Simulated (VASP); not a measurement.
# AgF (wurtzite): one LDA single-point calculation in two programs

```
CELL_PARAMETERS angstrom
3.08593 0.00000 0.00000
-1.54296 2.67249 0.00000
0.00000 0.00000 7.44387
ATOMIC_POSITIONS crystal
Ag 0.33333 0.66667 0.04322
Ag 0.66667 0.33333 0.54322
F 0.33333 0.66667 0.33178
F 0.66667 0.33333 0.83178
```

Datasets and cutoffs are each program's own. VASP's cell holds 36 valence electrons and the unnamed code's 52. LDA means the Perdew–Zunger form with relativistic exchange in VASP and the Perdew–Wang form in the unnamed code. The unnamed code's stress includes a Pulay correction; VASP's doesn't.

Cutoffs: 520 eV in VASP, 420 eV in the unnamed code. k meshes: 12×12×4 and 12×12×4.

```csv
,VASP,unnamed code
gap between bands v and c,0.23 eV,0.22 eV
least direct gap,0.63 eV,0.62 eV
pressure,-6.4 GPa,-6.3 GPa
largest force,0.04 eV/Å,0.05 eV/Å
```

Band v is the last that the valence electrons fill when counted band by band, and c is the next. Levels in eV from the top of v, the unnamed code:

| point | v−1 | v | c | c+1 |
| --- | --- | --- | --- | --- |
| Γ | -0.40 | -0.40 | 0.22 | 3.44 |
| M | -0.23 | -0.17 | 4.83 | 5.18 |
| K | -0.09 | -0.09 | 7.16 | 7.51 |
| A | -0.75 | -0.75 | 1.51 | 1.51 |
| L | -0.40 | -0.40 | 4.88 | 4.88 |
| H | -0.18 | -0.18 | 7.36 | 7.36 |

VASP:

```json
{"point": "Γ", "v−1": "-0.40", "v": "-0.40", "c": "0.23", "c+1": "3.47"}
{"point": "M", "v−1": "-0.22", "v": "-0.18", "c": "4.83", "c+1": "5.18"}
{"point": "K", "v−1": "-0.09", "v": "-0.09", "c": "7.16", "c+1": "7.52"}
{"point": "A", "v−1": "-0.75", "v": "-0.75", "c": "1.53", "c+1": "1.53"}
{"point": "L", "v−1": "-0.40", "v": "-0.40", "c": "4.89", "c+1": "4.89"}
{"point": "H", "v−1": "-0.19", "v": "-0.19", "c": "7.36", "c+1": "7.36"}
```

Forces (eV/Å), VASP:

```tsv
atom	Fx	Fy	Fz
Ag	0.000	0.000	0.036
Ag	0.000	0.000	0.036
F	0.000	0.000	-0.036
F	0.000	0.000	-0.036
```

unnamed code:

```tsv
atom	Fx	Fy	Fz
Ag	0.000	0.000	0.050
Ag	0.000	0.000	0.050
F	0.000	0.000	-0.050
F	0.000	0.000	-0.050
```

Timing: the LDA single point behind this (4 atoms in its input) took 55 s (wall time) on one MPI rank of Intel Xeon Platinum 8488C. The command was `mpirun -np 1 vasp_std`. The host was shared, so the time is rough.
